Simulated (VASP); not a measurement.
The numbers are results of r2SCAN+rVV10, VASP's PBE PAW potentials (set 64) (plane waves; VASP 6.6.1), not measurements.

Input for VASP

INCAR:
```
SYSTEM = SnS2
PREC = Accurate; ENCUT = 520; LREAL = .FALSE.
LASPH = .TRUE.
EDIFF = 1E-6; NELM = 100; ALGO = Normal
LMAXMIX = 4; LMIXTAU = .TRUE.
ISMEAR = 0; SIGMA = 0.05
METAGGA = R2SCAN; LUSE_VDW = .TRUE.; BPARAM = 11.95
CPARAM = 0.0093
IBRION = 2; NSW = 60; ISIF = 3
EDIFFG = -0.02
LWAVE = .FALSE.; LCHARG = .FALSE.
```

File POSCAR:
```
SnS2
1.0
  1.8299694532  -3.1696003476   0.0000000000
  1.8299694532   3.1696003476   0.0000000000
  0.0000000000   0.0000000000   5.9088544516
Sn S
1 2
direct
  1.0000000000   0.0000000000   1.0000000000
  0.3333330000   0.6666670000   0.2487271825
  0.6666670000   0.3333330000   0.7512728175
```

**KPOINTS**
```
Automatic mesh
0
Gamma
6 6 4
0 0 0
```

POTCAR, in this order: Sn_d S (PBE.64 set). Program: vasp_std.

The run wrote:

OSZICAR:
```
       N       E                     dE             d eps       ncg     rms          rms(c)
DAV:   1     0.172119283927E+03    0.17212E+03   -0.13044E+04   832   0.185E+03
DAV:   2    -0.229209762085E+02   -0.19504E+03   -0.19097E+03   896   0.427E+02
DAV:   3    -0.458389450157E+02   -0.22918E+02   -0.22073E+02  1051   0.129E+02
DAV:   4    -0.466328973961E+02   -0.79395E+00   -0.79275E+00  1042   0.247E+01
DAV:   5    -0.466529808033E+02   -0.20083E-01   -0.20080E-01  1314   0.399E+00    0.926E+00
DAV:   6    -0.433259666903E+02    0.33270E+01   -0.20744E+00  1029   0.242E+01    0.721E+00
DAV:   7    -0.404103689746E+02    0.29156E+01   -0.86866E-01   906   0.714E+00    0.192E+00
DAV:   8    -0.415876929219E+02   -0.11773E+01   -0.11012E+00   836   0.869E+00    0.143E+00
DAV:   9    -0.412937694492E+02    0.29392E+00   -0.16152E-01   844   0.359E+00    0.741E-01
DAV:  10    -0.414759288504E+02   -0.18216E+00   -0.45181E-02   882   0.207E+00    0.478E-01
DAV:  11    -0.415923266868E+02   -0.11640E+00   -0.68402E-02   855   0.235E+00    0.734E-02
DAV:  12    -0.415932070692E+02   -0.88038E-03   -0.95127E-03   992   0.969E-01    0.177E-01
DAV:  13    -0.415963989391E+02   -0.31919E-02   -0.20878E-03   880   0.514E-01    0.638E-02
DAV:  14    -0.415964738350E+02   -0.74896E-04   -0.13485E-04  1037   0.102E-01    0.441E-02
DAV:  15    -0.415962607707E+02    0.21306E-03   -0.39363E-04   848   0.280E-01    0.497E-02
DAV:  16    -0.415965178001E+02   -0.25703E-03   -0.14050E-04   832   0.171E-01    0.148E-02
DAV:  17    -0.415965513436E+02   -0.33543E-04   -0.60039E-06  1066   0.261E-02    0.113E-02
DAV:  18    -0.415965499396E+02    0.14040E-05   -0.20646E-05   841   0.533E-02    0.482E-03
DAV:  19    -0.415965635214E+02   -0.13582E-04   -0.38797E-06   831   0.195E-02    0.100E-03
DAV:  20    -0.415965613575E+02    0.21639E-05   -0.11624E-07   461   0.344E-03    0.136E-03
DAV:  21    -0.415965639109E+02   -0.25534E-05   -0.90711E-08   435   0.330E-03    0.433E-04
DAV:  22    -0.415965620639E+02    0.18470E-05   -0.69777E-08   429   0.274E-03    0.222E-04
DAV:  23    -0.415965625705E+02   -0.50665E-06   -0.99569E-09   428   0.910E-04
   1 F= -.41596563E+02 E0= -.41596563E+02  d E =-.415966E+02
       N       E                     dE             d eps       ncg     rms          rms(c)
DAV:   1    -0.415971228338E+02   -0.56077E-03   -0.32595E-02   965   0.179E+00    0.139E-01
DAV:   2    -0.415968876470E+02    0.23519E-03   -0.22625E-03  1121   0.532E-01    0.816E-02
DAV:   3    -0.415968574597E+02    0.30187E-04   -0.23642E-04  1031   0.222E-01    0.323E-02
DAV:   4    -0.415968449342E+02    0.12526E-04   -0.48319E-05  1047   0.822E-02    0.102E-02
DAV:   5    -0.415968495208E+02   -0.45866E-05   -0.12143E-05   940   0.373E-02    0.591E-03
DAV:   6    -0.415968490095E+02    0.51127E-06   -0.72152E-06   952   0.251E-02
   2 F= -.41596849E+02 E0= -.41596849E+02  d E =-.286439E-03
       N       E                     dE             d eps       ncg     rms          rms(c)
DAV:   1    -0.415968554533E+02   -0.59325E-05   -0.13890E-04   923   0.116E-01    0.880E-03
DAV:   2    -0.415968534694E+02    0.19839E-05   -0.11018E-05  1114   0.354E-02    0.551E-03
DAV:   3    -0.415968540296E+02   -0.56024E-06   -0.10763E-06   542   0.154E-02
   3 F= -.41596854E+02 E0= -.41596854E+02  d E =-.291459E-03
       N       E                     dE             d eps       ncg     rms          rms(c)
DAV:   1    -0.415983308844E+02   -0.14774E-02   -0.45304E-02  1026   0.325E+00    0.217E-01
DAV:   2    -0.415973169356E+02    0.10139E-02   -0.24142E-03  1065   0.806E-01    0.110E-01
DAV:   3    -0.415970110557E+02    0.30588E-03   -0.91187E-04  1049   0.528E-01    0.278E-02
DAV:   4    -0.415970097886E+02    0.12671E-05   -0.11873E-04   856   0.111E-01    0.203E-02
DAV:   5    -0.415970230606E+02   -0.13272E-04   -0.14455E-05   872   0.405E-02    0.140E-02
DAV:   6    -0.415970048511E+02    0.18209E-04   -0.73009E-06   942   0.308E-02    0.353E-03
DAV:   7    -0.415970196208E+02   -0.14770E-04   -0.32682E-06   830   0.200E-02    0.218E-03
DAV:   8    -0.415970076242E+02    0.11997E-04   -0.16293E-06   748   0.150E-02    0.989E-04
DAV:   9    -0.415970153974E+02   -0.77732E-05   -0.31502E-07   433   0.709E-03    0.229E-04
DAV:  10    -0.415970104047E+02    0.49927E-05   -0.85932E-08   423   0.377E-03    0.190E-04
DAV:  11    -0.415970130437E+02   -0.26390E-05   -0.20225E-08   423   0.182E-03    0.778E-05
DAV:  12    -0.415970129421E+02    0.10168E-06   -0.24203E-09   423   0.616E-04
   4 F= -.41597013E+02 E0= -.41597013E+02  d E =-.158912E-03
```

OUTCAR:
```
------------------------ aborting loop because EDIFF is reached ----------------------------------------
  FORCE on cell =-STRESS in cart. coord.  units (eV):
  Direction    XX          YY          ZZ          XY          YZ          ZX
  --------------------------------------------------------------------------------------
  Total       -0.0193796     -0.0193796      0.0552925      0.0000000      0.0000000      0.0000000
  in kB       -0.4521128     -0.4521129      1.2899390      0.0000000      0.0000000      0.0000000
  external PRESSURE =       0.1285711 kB  Pullay stress =       0.0000000 kB
  volume of cell :       68.68
      direct lattice vectors                 reciprocal lattice vectors
     1.832412440 -3.173831727  0.000000000     0.272864334 -0.157538283 -0.000000000
     1.832412440  3.173831727  0.000000000     0.272864334  0.157538283  0.000000000
    -0.000000000 -0.000000000  5.904327053     0.000000000  0.000000000  0.169367312
 POSITION                                       TOTAL-FORCE (eV/Angst)
 -----------------------------------------------------------------------------------
      0.00000      0.00000      0.00000         0.000000      0.000000      0.000000
      1.83241      1.05795      1.46321         0.000000     -0.000000     -0.012835
      1.83241     -1.05795      4.44111        -0.000000      0.000000      0.012835
 -----------------------------------------------------------------------------------
    total drift:                               -0.000000      0.000000      0.000000
  FREE ENERGIE OF THE ION-ELECTRON SYSTEM (eV)
  ---------------------------------------------------
  free  energy   TOTEN  =       -41.5970129421 eV

  energy  without entropy=      -41.5970129421  energy(sigma->0) =      -41.59701294

 reached required accuracy - stopping structural energy minimisation
```
(Selected blocks of OUTCAR.)

File CONTCAR:
```
SnS2
   1.00000000000000
     1.8324124403682898   -3.1738317266128275    0.0000000000000000
     1.8324124403682898    3.1738317266128275    0.0000000000000000
    -0.0000000000000000   -0.0000000000000000    5.9043270528692995
  Sn              S
     1     2
Direct
     0.0000000000000000    0.0000000000000000    0.0000000000000000
     0.3333330000000032    0.6666669999999968    0.2478206629834691
     0.6666669999999968    0.3333330000000032    0.7521793370165309
```

The compound is SnS2 in the 1T layered structure. This run relaxes it. Symmetry was kept, so distortions that lower it aren't found. The start is the result of an earlier pass.
